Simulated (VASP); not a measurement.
# Mg7InF16 (a cell with a defect) in VASP: settings compared

The runs below take Mg7InF16 (a cell with a defect) through electric field gradients, with r2SCAN, LDA.

All numbers are computed with VASP 6.6.1; they aren't measurements. Logs are shortened: lines on timing, memory, paths and dates and some standing lists are left out, and cuts for length are marked.

## 1. The crystal as given

The cell holds a defect, 24 atoms: a = 7.089 Å, b = 7.089 Å, c = 7.089 Å, α = 60.00°, β = 60.00°, γ = 60.00°.

## 2. Electric field gradients, r2SCAN

File POSCAR:

```
Mg7InF16
1.0
    0.0000000000      5.0123390000      5.0123390000
    5.0123390000      0.0000000000      5.0123390000
    5.0123390000      5.0123390000      0.0000000000
In Mg F
1 7 16
Direct
    0.5000000000      0.0000000000      0.0000000000
    0.0000000000      0.5000000000      0.5000000000
    0.0000000000      0.0000000000      0.5000000000
    0.5000000000      0.5000000000      0.0000000000
    0.0000000000      0.5000000000      0.0000000000
    0.5000000000      0.0000000000      0.5000000000
    0.0000000000      0.0000000000      0.0000000000
    0.5000000000      0.5000000000      0.5000000000
    0.3364628981      0.4906113056      0.8364628981
    0.8288880964      0.0133357107      0.3288880964
    0.5118748780      0.8281944532      0.3382673995
    0.0136481097      0.3281806292      0.8324485989
    0.8257226621      0.3281806292      0.5136481097
    0.3216632693      0.8281944532      0.0118748780
    0.3324485989      0.3281806292      0.3257226621
    0.8382673995      0.8281944532      0.8216632693
    0.1617326005      0.1718055468      0.1783367307
    0.6675514011      0.6718193708      0.6742773379
    0.6783367307      0.1718055468      0.9881251220
    0.1742773379      0.6718193708      0.4863518903
    0.9863518903      0.6718193708      0.1675514011
    0.4881251220      0.1718055468      0.6617326005
    0.1711119036      0.9866642893      0.6711119036
    0.6635371019      0.5093886944      0.1635371019
```

File INCAR.step1:

```
SYSTEM = Mg7InF16
ALGO     = Normal         ! electronic algorithm
EDIFF    = 1E-4           ! SCF threshold, eV
ENCUT    = 520            ! plane-wave cutoff, eV
GGA      = PE             ! functional
ISMEAR   = -1             ! smearing method
LASPH    = .True.         ! aspherical terms in the spheres
LCHARG   = .False.        ! write CHGCAR
LREAL    = Auto         
LWAVE    = .True.         ! write WAVECAR
NBANDS   = 88             ! bands
NELECT   = 138.0        
NELM     = 80             ! most SCF steps
PREC     = Accurate       ! precision mode
SIGMA    = 0.01           ! smearing width, eV
```

File INCAR.step2:

```
SYSTEM = Mg7InF16
ALGO     = Normal         ! electronic algorithm
EDIFF    = 1E-8           ! SCF threshold, eV
ENCUT    = 520            ! plane-wave cutoff, eV
ISIF     = 2              ! what is computed and relaxed
ISMEAR   = -1             ! smearing method
ISTART   = 1            
LASPH    = .True.         ! aspherical terms in the spheres
LCHARG   = .False.        ! write CHGCAR
LEFG     = .True.       
LMIXTAU  = .True.       
LREAL    = Auto         
LWAVE    = .False.        ! write WAVECAR
METAGGA  = R2SCAN         ! meta-GGA
NBANDS   = 88             ! bands
NELECT   = 138.0        
NELM     = 80             ! most SCF steps
PREC     = Accurate       ! precision mode
SIGMA    = 0.01           ! smearing width, eV
```

File KPOINTS:

```
k-points
0
Gamma
  3 3 3
  0 0 0
```

Potentials or basis: VASP PAW PBE potentials, release 64 (In_d, Mg, F).

The run is started by

```console
$ cat potpaw_PBE.64/In_d/POTCAR potpaw_PBE.64/Mg/POTCAR potpaw_PBE.64/F/POTCAR > POTCAR
$ cp INCAR.step1 INCAR
$ mpirun -np 1 vasp_std > vasp.out
$ cp INCAR.step2 INCAR
$ mpirun -np 1 vasp_std > vasp.out
```

OUTCAR:

```text
SYSTEM = Mg7InF16
   EDIFF = 1E-8
   ENCUT = 520
   ISIF = 2
   ISMEAR = -1
   ISTART = 1
   LASPH = .True.
   LREAL = Auto
   METAGGA = R2SCAN
   NELECT = 138.0
   NELM = 80
   PREC = Accurate

 ion  position               nearest neighbor table
   1  0.500  0.000  0.000-  11 2.10  22 2.10  17 2.10  16 2.10  19 2.10  14 2.10   9 2.84  24 2.84
                             7 3.54   4 3.54   6 3.54   3 3.54   6 3.54   8 3.54   4 3.54   5 3.54
   2  0.000  0.500  0.500-  12 2.07  21 2.07  18 2.07  15 2.07  20 2.07  13 2.07   3 3.54   5 3.54
                             8 3.54   4 3.54   5 3.54   7 3.54   3 3.54   6 3.54   7 3.54   4 3.54
   3  0.000  0.000  0.500-  16 2.00  17 2.00  13 2.04  20 2.04  10 2.05  23 2.05   2 3.54   6 3.54
                             7 3.54   1 3.54   5 3.54   7 3.54   2 3.54   5 3.54   8 3.54   1 3.54
   4  0.500  0.500  0.000-  15 2.03  18 2.03  14 2.04  19 2.04   9 2.05  24 2.05   1 3.54   5 3.54
                             8 3.54   2 3.54   6 3.54   8 3.54   1 3.54   6 3.54   7 3.54   2 3.54
   5  0.000  0.500  0.000-  12 2.03  21 2.03  17 2.04  16 2.04   9 2.05  24 2.05   2 3.54   4 3.54
                             7 3.54   2 3.54   3 3.54   8 3.54   1 3.54   3 3.54   7 3.54   1 3.54
   6  0.500  0.000  0.500-  11 2.00  22 2.00  18 2.04  15 2.04  10 2.05  23 2.05   1 3.54   3 3.54
                             8 3.54   1 3.54   4 3.54   7 3.54   2 3.54   4 3.54   8 3.54   2 3.54
   7  0.000  0.000  0.000-  14 2.00  19 2.00  12 2.04  21 2.04  10 2.05  23 2.05   1 3.54   3 3.54
                             5 3.54   2 3.54   3 3.54   6 3.54   2 3.54   4 3.54   5 3.54   1 3.54
   8  0.500  0.500  0.500-  13 2.03  20 2.03  11 2.04  22 2.04   9 2.05  24 2.05   2 3.54   4 3.54
                             6 3.54   1 3.54   4 3.54   5 3.54   1 3.54   3 3.54   6 3.54   2 3.54
   9  0.336  0.491  0.836-   5 2.05   8 2.05   4 2.05   1 2.84
  10  0.829  0.013  0.329-   6 2.05   7 2.05   3 2.05
  11  0.512  0.828  0.338-   6 2.00   8 2.04   1 2.10
  12  0.014  0.328  0.832-   5 2.03   7 2.04   2 2.07
  13  0.826  0.328  0.514-   8 2.03   3 2.04   2 2.07
  14  0.322  0.828  0.012-   7 2.00   4 2.04   1 2.10
  15  0.332  0.328  0.326-   4 2.03   6 2.04   2 2.07
  16  0.838  0.828  0.822-   3 2.00   5 2.04   1 2.10
  17  0.162  0.172  0.178-   3 2.00   5 2.04   1 2.10
  18  0.668  0.672  0.674-   4 2.03   6 2.04   2 2.07
  19  0.678  0.172  0.988-   7 2.00   4 2.04   1 2.10
  20  0.174  0.672  0.486-   8 2.03   3 2.04   2 2.07
  21  0.986  0.672  0.168-   5 2.03   7 2.04   2 2.07
  22  0.488  0.172  0.662-   6 2.00   8 2.04   1 2.10
  23  0.171  0.987  0.671-   6 2.05   7 2.05   3 2.05
  24  0.664  0.509  0.164-   5 2.05   8 2.05   4 2.05   1 2.84

[... 728 lines left out ...]
  -------------------------------------------------------------------------------------
  Total      -12.1968412    -12.1968412    -12.1968412      0.7588456      0.7588456     -0.7588456
  in kB      -77.5901601    -77.5901601    -77.5901601      4.8273934      4.8273934     -4.8273934
  external PRESSURE =     -77.5901601 kB  Pullay stress =       0.0000000 kB

 VOLUME and BASIS-vectors are now :
 -----------------------------------------------------------------------------
  energy-cutoff  :      520.00
  volume of cell :      251.86
      direct lattice vectors                 reciprocal lattice vectors
     0.000000000  5.012339000  5.012339000    -0.099753828  0.099753828  0.099753828
     5.012339000  0.000000000  5.012339000     0.099753828 -0.099753828  0.099753828
     5.012339000  5.012339000  0.000000000     0.099753828  0.099753828 -0.099753828

 POSITION                                       TOTAL-FORCE (eV/Angst)
 -----------------------------------------------------------------------------------
      0.00000      2.50617      2.50617         0.000000      0.000000      0.000000
      5.01234      2.50617      2.50617         0.000000      0.000000      0.000000
      2.50617      2.50617      0.00000         0.000000      0.000000      0.000000
      2.50617      2.50617      5.01234         0.000000      0.000000      0.000000
      2.50617      0.00000      2.50617        -0.000000      0.000000      0.000000
      2.50617      5.01234      2.50617         0.000000      0.000000      0.000000
[... 16 lines left out ...]
      8.30934      4.22151      5.80317         0.010398     -0.010398      0.010398
      3.37293      4.14558      5.87910         0.027570     -0.027570      0.027570
 -----------------------------------------------------------------------------------
    total drift:                                0.000000      0.000000      0.000000

  FREE ENERGIE OF THE ION-ELECTRON SYSTEM (eV)
  ---------------------------------------------------
  free  energy   TOTEN  =      -191.8029814224 eV

  energy  without entropy=     -191.8029814224  energy(sigma->0) =     -191.80298142

 Electric field gradients (V/A^2)
---------------------------------------------------------------------
 ion       V_xx      V_yy      V_zz      V_xy      V_xz      V_yz
---------------------------------------------------------------------
   1      -0.000    -0.000     0.000   -43.698    43.703   -43.698
   2       0.000     0.000    -0.000    -4.522     4.521    -4.521
   3       0.401     0.093    -0.494    -4.846    -3.969     5.758
   4       1.147     1.551    -2.698    -6.255    -3.263     5.194
   5      -2.698     1.147     1.551     3.263    -5.194    -6.255
   6      -0.494     0.400     0.093     3.968    -5.758    -4.846
[... 16 lines left out ...]
  23       0.000    -0.000     0.000    24.075   -24.069    24.075
  24      -0.000     0.000    -0.000    17.150   -17.145    17.150
---------------------------------------------------------------------

 Electric field gradients after diagonalization (V/A^2)
 (convention: |V_zz| > |V_xx| > |V_yy|)
----------------------------------------------------------------------
 ion       V_xx      V_yy      V_zz     asymmetry (V_yy - V_xx)/ V_zz
----------------------------------------------------------------------
   1     -43.703   -43.696    87.399       0.000
   2      -4.522    -4.521     9.043       0.000
   3      -6.035    -3.711     9.747       0.238
   4      -6.373    -4.010    10.383       0.228
   5      -6.374    -4.009    10.383       0.228
   6      -6.035    -3.711     9.746       0.238
[... 16 lines left out ...]
  23      24.077    24.069   -48.146       0.000
  24      17.152    17.145   -34.296       0.000
----------------------------------------------------------------------

           NMR quadrupolar parameters

 Cq : quadrupolar parameter    Cq=e*Q*V_zz/h
 eta: asymmetry parameters     (V_yy - V_xx)/ V_zz
 Q  : nuclear electric quadrupole moment in mb (millibarn)
----------------------------------------------------------------------
 ion       Cq(MHz)       eta       Q (mb)
----------------------------------------------------------------------
   1       0.211       0.000       1.000
   2       0.022       0.000       1.000
   3       0.024       0.238       1.000
   4       0.025       0.228       1.000
   5       0.025       0.228       1.000
   6       0.024       0.238       1.000
[... 16 lines left out ...]
  23      -0.116       0.000       1.000
  24      -0.083       0.000       1.000
----------------------------------------------------------------------
```

OUTCAR.step1:

```text
SYSTEM = Mg7InF16
   EDIFF = 1E-4
   ENCUT = 520
   GGA = PE
   ISMEAR = -1
   LASPH = .True.
   LREAL = Auto
   NELECT = 138.0
[... 786 lines left out ...]
      2.50617      5.01234      2.50617        -0.000000     -0.000000      0.000000
[... 16 lines left out ...]
      8.30934      4.22151      5.80317         0.001924     -0.001924      0.001924
      3.37293      4.14558      5.87910        -0.002811      0.002811     -0.002811
 -----------------------------------------------------------------------------------
    total drift:                                0.000000      0.000000      0.000000

  FREE ENERGIE OF THE ION-ELECTRON SYSTEM (eV)
  ---------------------------------------------------
  free  energy   TOTEN  =      -125.0952531738 eV

  energy  without entropy=     -125.0952531738  energy(sigma->0) =     -125.09525317
```

OSZICAR.step1:

```text
N       E                     dE             d eps       ncg     rms          rms(c)
DAV:   1     0.142090099515E+04    0.14209E+04   -0.72176E+04  1072   0.163E+03
DAV:   2     0.219784541521E+02   -0.13989E+04   -0.13307E+04  1200   0.423E+02
DAV:   3    -0.130013855269E+03   -0.15199E+03   -0.15008E+03  1184   0.155E+02
DAV:   4    -0.135079693067E+03   -0.50658E+01   -0.50318E+01  1256   0.320E+01
DAV:   5    -0.135215273796E+03   -0.13558E+00   -0.13521E+00  1272   0.514E+00    0.208E+01
DAV:   6    -0.125045622095E+03    0.10170E+02   -0.37811E+01  1552   0.355E+01    0.103E+01
DAV:   7    -0.125064691555E+03   -0.19069E-01   -0.15555E+00  1488   0.560E+00    0.416E+00
DAV:   8    -0.125066660903E+03   -0.19693E-02   -0.11471E-01  1600   0.215E+00    0.199E+00
DAV:   9    -0.125091855674E+03   -0.25195E-01   -0.92871E-02  1504   0.222E+00    0.228E-01
DAV:  10    -0.125095366765E+03   -0.35111E-02   -0.21063E-02  1360   0.772E-01    0.375E-01
DAV:  11    -0.125095146053E+03    0.22071E-03   -0.74441E-04  1216   0.159E-01    0.306E-01
DAV:  12    -0.125095199183E+03   -0.53130E-04   -0.24859E-03  1248   0.299E-01    0.114E-01
DAV:  13    -0.125095253174E+03   -0.53990E-04   -0.18646E-04   856   0.640E-02
   1 F= -.12509525E+03 E0= -.12509525E+03  d E =-.181038E-15
```

Wall time 10 min (1 thread of Intel Xeon 6975P-C (Granite Rapids), shared host); peak memory 0.48 GiB.

What came out:

| Item | Value |
| --- | --- |
| Free energy | -191.8030 eV |
| Largest force | 0.048 eV/Å |
| Band gap on the k mesh | 6.02 eV, direct |

Forces in eV/Å, atoms in the order of the input:
```
In   0.000  0.000  0.000
Mg   0.000  0.000  0.000
Mg   0.000  0.000  0.000
Mg   0.000  0.000  0.000
Mg   0.000  0.000  0.000
Mg   0.000  0.000  0.000
Mg   0.000  0.000  0.000
Mg   0.000  0.000  0.000
F   -0.028  0.028 -0.028
F   -0.010  0.010 -0.010
F    0.008 -0.021 -0.002
F    0.011  0.014 -0.002
F   -0.002 -0.011 -0.014
F   -0.002 -0.008  0.021
F   -0.014  0.002  0.011
F    0.021  0.002  0.008
F   -0.021 -0.002 -0.008
F    0.014 -0.002 -0.011
F    0.002  0.008 -0.021
F    0.002  0.011  0.014
F   -0.011 -0.014  0.002
F   -0.008  0.021  0.002
F    0.010 -0.010  0.010
F    0.028 -0.028  0.028
```

Electric field gradients, principal values (V/Å²):
| atom | Vxx | Vyy | Vzz |
| --- | --- | --- | --- |
| 1 In | -43.696 | -43.703 | 87.399 |
| 2 Mg | -4.521 | -4.522 | 9.043 |
| 3 Mg | -3.711 | -6.035 | 9.747 |
| 4 Mg | -4.010 | -6.373 | 10.383 |
| 5 Mg | -4.009 | -6.374 | 10.383 |
| 6 Mg | -3.711 | -6.035 | 9.746 |
| 7 Mg | -3.711 | -6.035 | 9.746 |
| 8 Mg | -4.009 | -6.374 | 10.383 |
| 9 F | 17.145 | 17.152 | -34.296 |
| 10 F | 24.069 | 24.077 | -48.146 |
| 11 F | 2.539 | 67.653 | -70.192 |
| 12 F | 23.292 | 24.092 | -47.384 |
| 13 F | 23.288 | 24.096 | -47.384 |
| 14 F | 2.533 | 67.659 | -70.191 |
| 15 F | 23.288 | 24.090 | -47.377 |
| 16 F | 2.532 | 67.651 | -70.184 |
| 17 F | 2.532 | 67.651 | -70.184 |
| 18 F | 23.288 | 24.090 | -47.377 |
| 19 F | 2.533 | 67.659 | -70.191 |
| 20 F | 23.288 | 24.096 | -47.384 |
| 21 F | 23.292 | 24.092 | -47.384 |
| 22 F | 2.539 | 67.653 | -70.192 |
| 23 F | 24.069 | 24.077 | -48.146 |
| 24 F | 17.145 | 17.152 | -34.296 |

Caveat: the cell carries a net charge on a neutralising background, which shifts energy and pressure; the cell is charged against a uniform background, so pressure and absolute levels hang on convention; the PAW data sets were made with another functional, which shifts forces and pressure a little; spin-orbit coupling is left out, which moves the levels of the heavy elements. r2SCAN opens gaps a little over a GGA but as a rule still falls short of measured ones.

(Part 1 of 2 ends here.)
